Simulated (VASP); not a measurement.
**LiCdBO3: single point with PBE**

Slab: LiCdBO3, a slab with vacuum.

```
CELL_PARAMETERS angstrom
5.35475 0.00000 0.00000
2.40968 5.71929 0.00000
0.00000 0.00000 11.92178
ATOMIC_POSITIONS crystal
B 0.36850 0.81392 0.10031
B 0.86053 0.28767 0.11908
O 0.55351 0.80806 0.01820
O 0.66454 0.23098 0.15437
O 0.21348 0.76593 0.16541
O 0.97149 0.29761 0.01708
O 0.96949 0.40717 0.20458
O 0.61779 0.79609 0.36234
Li 0.33522 0.39042 0.20474
Li 0.30765 0.83521 0.31305
Cd 0.80577 0.42315 0.37412
Cd 0.74534 0.86154 0.19483
```

The cell was built by a generator and needn't be a form met in nature.

- Program: VASP 6.6.1
- Task: single point
- Functional: PBE
- Potentials or basis: VASP PAW PBE potentials, release 64 (B, O, Li_sv, Cd)
- Cutoff: 520 eV
- k mesh: 3 × 3 × 2
- Occupations: gaussian, width 0.1 eV
- Spin: no spin polarisation

- Largest force: 7.830 eV/Å
- Band gap on the k mesh: 0.15 eV, indirect (least direct gap 0.32 eV)

Forces on the atoms (eV/Å):
```
B    4.184 -0.348 -6.609
B    3.643  1.994 -1.836
O   -3.301  0.567  4.770
O   -2.827 -1.417  1.335
O   -1.501 -0.304  2.245
O   -0.478 -0.585  1.760
O    0.503 -0.646 -0.191
O    0.612  0.119  0.056
Li  -0.715  0.362 -0.870
Li  -0.980  0.450  0.013
Cd   0.276  0.126 -0.053
Cd   0.583 -0.320 -0.618
```

Levels at points of the mesh, in eV from the valence-band top:
```
           k point  band 34  band 35  band 36  band 37  band 38  band 39
(0.00, 0.00, 0.00)    -1.26    -0.45    -0.20     0.15     2.25     3.89
(0.00, 0.00, 0.50)    -1.26    -0.45    -0.20     0.15     2.24     3.89
```

Wall time 6.1 min on 1 thread of Intel(R) Xeon(R) Platinum 8488C (Sapphire Rapids) (shared host), peak memory 0.49 GiB.

Caveat: the k mesh is coarse (spacing up to 0.42 Å⁻¹), so the values aren't converged. PBE gaps usually lie below the measured ones, often by a third to a half.
